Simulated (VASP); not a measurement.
# NdGa3 (P1) in VASP: single point with PBE+U

Aim: the single point of NdGa3 with PBE+U.

All numbers are computed with VASP 6.6.1; they aren't measurements. Logs are shortened: lines on timing, memory, paths and dates and some standing lists are left out, and cuts for length are marked.

## 1. The cell of the first run

The typed cell holds 4 atoms: a = 4.494 Å, b = 4.607 Å, c = 4.637 Å, α = 89.69°, β = 89.66°, γ = 88.66°.

## 2. Single point, PBE+U, collinear spin, ferromagnetic start

INCAR reads:

```
SYSTEM = NdGa3
PREC     = Accurate       ! precision mode
ENCUT    = 520            ! plane-wave cutoff, eV
EDIFF    = 1E-6           ! SCF threshold, eV
ISMEAR   = -1             ! smearing method
SIGMA    = 0.1            ! smearing width, eV
LREAL    = .FALSE.        ! projectors in reciprocal space
LASPH    = .TRUE.         ! aspherical terms in the spheres
NELM     = 150            ! most SCF steps
ALGO     = Normal         ! electronic algorithm
ISIF     = 2              ! what is computed and relaxed
LWAVE    = .FALSE.        ! write WAVECAR
LCHARG   = .FALSE.        ! write CHGCAR
ISPIN    = 2              ! spin polarisation
MAGMOM   = 0 0 0 3        ! initial moments
LORBIT   = 11             ! projections on sites
LMAXMIX  = 6              ! l up to which the mixer works
LDAU     = .TRUE.         ! DFT+U
LDAUTYPE = 1            
LDAUL    = -1 3           ! shell
LDAUU    = 0 3.17         ! U, eV
LDAUJ    = 0 0.58       
LDAUPRINT= 1            
GGA      = PE             ! functional
NBANDS   = 38             ! bands
```

KPOINTS reads:

```
Automatic mesh
0
Gamma
  4 4 4
  0.5 0 0.5
```

POSCAR reads:

```
NdGa3
1.0
    4.4935790000      0.0533100000      0.0133330000
    0.0533100000      4.6064360000      0.0124920000
    0.0133330000      0.0124920000      4.6373590000
Ga Nd
3 1
Direct
    0.0279430000      0.4926390000      0.4881130000
    0.4892910000      0.9802460000      0.5072240000
    0.4889180000      0.5018180000      0.0050720000
    0.9794270000      0.0260170000      0.0012820000
```

Potentials or basis: VASP PAW PBE potentials, release 64 (Ga_d, Nd).

Launch:

```sh
> cat potpaw_PBE.64/Ga_d/POTCAR potpaw_PBE.64/Nd/POTCAR > POTCAR
> mpirun -np 1 vasp_std > vasp.out
```

OUTCAR:

```text
SYSTEM = NdGa3
   PREC = Accurate
   ENCUT = 520
   EDIFF = 1E-6
   ISMEAR = -1
   LREAL = .FALSE.
   LASPH = .TRUE.
   NELM = 150
   ISIF = 2
   ISPIN = 2
   LORBIT = 11
   GGA = PE

 ion  position               nearest neighbor table
   1  0.028  0.493  0.488-   4 3.14   4 3.21
   2  0.489  0.980  0.507-   4 3.20   4 3.22   4 3.23
   3  0.489  0.502  0.005-   4 3.07   4 3.21
   4  0.979  0.026  0.001-   3 3.07   1 3.14   2 3.20   3 3.21   1 3.21   2 3.22   2 3.23

  Warning from LATTYP: Got some problem with cell dimensions!
  Tried to take original basis but could not verify dimensions!
  LATTYP: Found a triclinic cell.
 ALAT       =     4.4939149919
 B/A-ratio  =     1.4152006324
 C/A-ratio  =     1.0319276178
 COS(alpha) =     0.0002110502
 COS(beta)  =     0.0058737236
 COS(gamma) =     0.6896338068

  Lattice vectors:

 A1 = (  -4.4935790000,  -0.0533100000,  -0.0133330000)
 A2 = (  -4.4402690000,   4.5531260000,  -0.0008410000)
 A3 = (  -0.0133330000,  -0.0124920000,  -4.6373590000)

Analysis of symmetry for initial positions (statically):
=====================================================================
 Subroutine PRICEL returns:
 Original cell was already a primitive cell.

 Routine SETGRP: Setting up the symmetry group for a
 triclinic supercell.

 Subroutine GETGRP returns: Found  1 space group operations
 (whereof  1 operations were pure point group operations)
 out of a pool of  2 trial point group operations.

The static configuration has the point symmetry C_1 .

Analysis of symmetry for dynamics (positions and initial velocities):
=====================================================================
 Subroutine PRICEL returns:
 Original cell was already a primitive cell.

 Routine SETGRP: Setting up the symmetry group for a
 triclinic supercell.

 Subroutine GETGRP returns: Found  1 space group operations
 (whereof  1 operations were pure point group operations)
 out of a pool of  2 trial point group operations.

The dynamic configuration has the point symmetry C_1 .

Analysis of structural, dynamic, and magnetic symmetry:
=====================================================================
 Subroutine PRICEL returns:
 Original cell was already a primitive cell.

 Routine SETGRP: Setting up the symmetry group for a
 triclinic supercell.

 Subroutine GETGRP returns: Found  1 space group operations
 (whereof  1 operations were pure point group operations)
 out of a pool of  2 trial point group operations.

The overall configuration has the point symmetry C_1 .

 Subroutine INISYM returns: Found  1 space group operations
 (whereof  1 operations are pure point group operations),
 and found     1 'primitive' translations

----------------------------------------------------------------------------------------

                                     Primitive cell

  volume of cell :      95.9758

  direct lattice vectors                    reciprocal lattice vectors
     4.493579000  0.053310000  0.013333000     0.222572178 -0.002574098 -0.000632989
[... 138 lines left out ...]
  0.3774 -0.0015 -0.4551  0.0022  0.0114  0.0030 -0.0029
 -0.0015  0.0072  0.0021  0.0002  0.0027  0.0118  0.0021
 -0.4551  0.0021  0.6179 -0.0015 -0.0006  0.0022  0.0105
  0.0022  0.0002 -0.0015  0.0372 -0.0013  0.0030 -0.0015
  0.0114  0.0027 -0.0006 -0.0013  0.6174 -0.0019  0.4508
  0.0030  0.0118  0.0022  0.0030 -0.0019  0.9696  0.0025
 -0.0029  0.0021  0.0105 -0.0015  0.4508  0.0025  0.3908

spin component  2

  0.0050  0.0000  0.0012  0.0000  0.0002  0.0001  0.0001
  0.0000  0.0065 -0.0000  0.0000 -0.0000  0.0001 -0.0001
  0.0012 -0.0000  0.0041  0.0001  0.0002 -0.0000 -0.0000
  0.0000  0.0000  0.0001  0.0069 -0.0000  0.0004  0.0001
  0.0002 -0.0000  0.0002 -0.0000  0.0046  0.0001 -0.0011
  0.0001  0.0001 -0.0000  0.0004  0.0001  0.0040 -0.0001
  0.0001 -0.0001 -0.0000  0.0001 -0.0011 -0.0001  0.0063

 occupancies and eigenvectors

  o =  0.0033  v =  0.0000  0.0000  0.0000  0.0000  0.0000  0.0000  0.0000  0.5642 -0.0081 -0.8205  0.0279  0.0349 -0.0780 -0.0150      0.0000  0.0000  0.0000  0.0000  0.0000  0.0000  0.0000  0.0000  0.0000  0.0000  0.0000  0.0000  0.0000  0.0000
  o =  0.0040  v =  0.0000  0.0000  0.0000  0.0000  0.0000  0.0000  0.0000 -0.0625  0.0470  0.0599  0.1400  0.1813 -0.9669  0.0535      0.0000  0.0000  0.0000  0.0000  0.0000  0.0000  0.0000  0.0000  0.0000  0.0000  0.0000  0.0000  0.0000  0.0000
  o =  0.0041  v =  0.0000  0.0000  0.0000  0.0000  0.0000  0.0000  0.0000 -0.1482  0.0018 -0.0917 -0.0400  0.8681  0.1845  0.4247      0.0000  0.0000  0.0000  0.0000  0.0000  0.0000  0.0000  0.0000  0.0000  0.0000  0.0000  0.0000  0.0000  0.0000
  o =  0.0059  v =  0.0000  0.0000  0.0000  0.0000  0.0000  0.0000  0.0000  0.8079  0.0380  0.5556 -0.0615  0.1294  0.0065  0.1287      0.0000  0.0000  0.0000  0.0000  0.0000  0.0000  0.0000  0.0000  0.0000  0.0000  0.0000  0.0000  0.0000  0.0000
  o =  0.0065  v =  0.0000  0.0000  0.0000  0.0000  0.0000  0.0000  0.0000  0.0356 -0.9603  0.0488  0.1695  0.1120 -0.0104 -0.1813      0.0000  0.0000  0.0000  0.0000  0.0000  0.0000  0.0000  0.0000  0.0000  0.0000  0.0000  0.0000  0.0000  0.0000
  o =  0.0068  v =  0.0000  0.0000  0.0000  0.0000  0.0000  0.0000  0.0000  0.0386  0.2666  0.0586  0.4114  0.3864  0.1034 -0.7712      0.0000  0.0000  0.0000  0.0000  0.0000  0.0000  0.0000  0.0000  0.0000  0.0000  0.0000  0.0000  0.0000  0.0000
  o =  0.0070  v =  0.0000  0.0000  0.0000  0.0000  0.0000  0.0000  0.0000  0.0169  0.0558  0.0144  0.8810 -0.1835  0.1187  0.4152      0.0000  0.0000  0.0000  0.0000  0.0000  0.0000  0.0000  0.0000  0.0000  0.0000  0.0000  0.0000  0.0000  0.0000
  o =  0.0070  v = -0.0027 -0.9999  0.0013  0.0062  0.0037  0.0123  0.0011  0.0000  0.0000  0.0000  0.0000  0.0000  0.0000  0.0000      0.0000  0.0000  0.0000  0.0000  0.0000  0.0000  0.0000  0.0000  0.0000  0.0000  0.0000  0.0000  0.0000  0.0000
  o =  0.0264  v =  0.7811 -0.0021  0.5986 -0.0699 -0.1079 -0.0042  0.1223  0.0000  0.0000  0.0000  0.0000  0.0000  0.0000  0.0000      0.0000  0.0000  0.0000  0.0000  0.0000  0.0000  0.0000  0.0000  0.0000  0.0000  0.0000  0.0000  0.0000  0.0000
  o =  0.0372  v = -0.0240 -0.0056 -0.0178 -0.9711  0.1443  0.0041 -0.1877  0.0000  0.0000  0.0000  0.0000  0.0000  0.0000  0.0000      0.0000  0.0000  0.0000  0.0000  0.0000  0.0000  0.0000  0.0000  0.0000  0.0000  0.0000  0.0000  0.0000  0.0000
  o =  0.0396  v =  0.1301  0.0026  0.1173  0.2281  0.5879  0.0018 -0.7560  0.0000  0.0000  0.0000  0.0000  0.0000  0.0000  0.0000      0.0000  0.0000  0.0000  0.0000  0.0000  0.0000  0.0000  0.0000  0.0000  0.0000  0.0000  0.0000  0.0000  0.0000
  o =  0.9683  v =  0.5311 -0.0007 -0.6815  0.0013  0.4040 -0.0126  0.3002  0.0000  0.0000  0.0000  0.0000  0.0000  0.0000  0.0000      0.0000  0.0000  0.0000  0.0000  0.0000  0.0000  0.0000  0.0000  0.0000  0.0000  0.0000  0.0000  0.0000  0.0000
  o =  0.9693  v = -0.2993  0.0029  0.4018 -0.0035  0.6721 -0.1181  0.5322  0.0000  0.0000  0.0000  0.0000  0.0000  0.0000  0.0000      0.0000  0.0000  0.0000  0.0000  0.0000  0.0000  0.0000  0.0000  0.0000  0.0000  0.0000  0.0000  0.0000  0.0000
  o =  0.9698  v =  0.0256 -0.0127 -0.0415 -0.0028 -0.0829 -0.9928 -0.0698  0.0000  0.0000  0.0000  0.0000  0.0000  0.0000  0.0000      0.0000  0.0000  0.0000  0.0000  0.0000  0.0000  0.0000  0.0000  0.0000  0.0000  0.0000  0.0000  0.0000  0.0000

 number of electron      53.0000000 magnetization       3.1530688

 Free energy of the ion-electron system (eV)
  ---------------------------------------------------
  ext. energy  EPLUGINS =         0.00000000
  ---------------------------------------------------
  free energy    TOTEN  =       -17.03419021 eV

  energy without entropy =      -16.95495217  energy(sigma->0) =      -16.99457119

 E-fermi :   4.4900     XC(G=0): -10.3581

 val. band max:        4.4757477218   @ k =   0.1250  -0.0000   0.1250
 cond. band min:       4.5139578884   @ k =  -0.3750   0.0000   0.3750
 fundamental gap:      0.0382101666
 Fermi energy:         4.4899931492

 spin component 1

 k-point     1 :       0.1250   -0.0000    0.1250
  band No.  band energies     occupation
      1     -33.3345      1.00000
      2     -14.4136      1.00000
      3     -14.4056      1.00000
      4     -14.3897      1.00000
      5     -10.1770      1.00000
      6     -10.1692      1.00000
[... 1961 lines left out ...]
     37       8.5932      0.00000
     38       9.0702      0.00000

 [... further k-points ...]

------------------------ aborting loop because EDIFF is reached ----------------------------------------

  FORCE on cell =-STRESS in cart. coord.  units (eV):
  Direction    XX          YY          ZZ          XY          YZ          ZX
  --------------------------------------------------------------------------------------
  -------------------------------------------------------------------------------------
  Total       -3.0687296     -2.7867887     -4.1170842     -0.3545608      0.0403618     -0.1070887
  in kB      -51.2280112    -46.5214140    -68.7287774     -5.9188803      0.6737814     -1.7876915
  external PRESSURE =     -55.4927342 kB  Pullay stress =       0.0000000 kB

 VOLUME and BASIS-vectors are now :
 -----------------------------------------------------------------------------
  energy-cutoff  :      520.00
  volume of cell :       95.98
      direct lattice vectors                 reciprocal lattice vectors
     4.493579000  0.053310000  0.013333000     0.222572178 -0.002574098 -0.000632989
     0.053310000  4.606436000  0.012492000    -0.002574098  0.217118926 -0.000577469
     0.013333000  0.012492000  4.637359000    -0.000632989 -0.000577469  0.215643355

 POSITION                                       TOTAL-FORCE (eV/Angst)
 -----------------------------------------------------------------------------------
      0.15833      2.27690      2.27008        -0.079655      0.277457      0.122559
      2.25769      4.54786      2.37095        -0.040511     -0.001867     -0.047126
      2.22381      2.33772      0.03631        -0.110145      0.284378     -0.016096
      4.40254      0.17207      0.01933         0.230310     -0.559968     -0.059338
 -----------------------------------------------------------------------------------
    total drift:                                0.000147     -0.000637     -0.000640

  FREE ENERGIE OF THE ION-ELECTRON SYSTEM (eV)
  ---------------------------------------------------
  free  energy   TOTEN  =       -17.0341902053 eV

  energy  without entropy=      -16.9549521670  energy(sigma->0) =      -16.99457119

 total charge

# of ion       s       p       d       f       tot
--------------------------------------------------
    1        0.990   0.555   9.933   0.000  11.478
    2        1.001   0.556   9.932   0.000  11.489
    3        0.991   0.568   9.932   0.000  11.492
    4        1.977   5.362   0.606   3.053  10.997
--------------------------------------------------
tot          4.959   7.041  30.403   3.053  45.456

 magnetization (x)

# of ion       s       p       d       f       tot
--------------------------------------------------
    1       -0.007  -0.001   0.001   0.000  -0.007
    2       -0.005  -0.002   0.001   0.000  -0.007
    3       -0.007  -0.001   0.001   0.000  -0.007
    4       -0.014  -0.116   0.058   2.979   2.907
--------------------------------------------------
tot         -0.033  -0.120   0.060   2.979   2.886
```

Run time: 6.1 min. Hardware: 1 thread of Intel Xeon 6975P-C (Granite Rapids), shared host; peak memory 0.38 GiB.

What came out:

```yaml
Free_energy: -17.0342 eV
Pressure: -5.5 GPa
Largest_force: 0.608 eV/Å
Net_moment: 3.15 μB per cell
Site_moments: Ga -0.01; Nd +2.91 μB
Valence_electrons_inside_the_program's_atomic_spheres: Ga 11.48, 11.49 (each value once); Nd 11.00
```

Forces on the atoms (eV/Å):
```
Ga  -0.080  0.277  0.123
Ga  -0.041 -0.002 -0.047
Ga  -0.110  0.284 -0.016
Nd   0.230 -0.560 -0.059
```

Eigenvalues of the final occupation matrices:
| site | spin | trace | eigenvalues |
| --- | --- | --- | --- |
| site 4 f | 1 | 3.02 | 0.01 0.03 0.04 0.04 0.97 0.97 0.97 |
| site 4 f | 2 | 0.04 | 0.00 0.00 0.00 0.01 0.01 0.01 0.01 |

Caveat: the magnetic or orbital state may not be the lowest; the cell stands under tension; spin-orbit coupling is left out, which moves the levels of the heavy elements. The state reached can hang on the start; a lower one may exist.
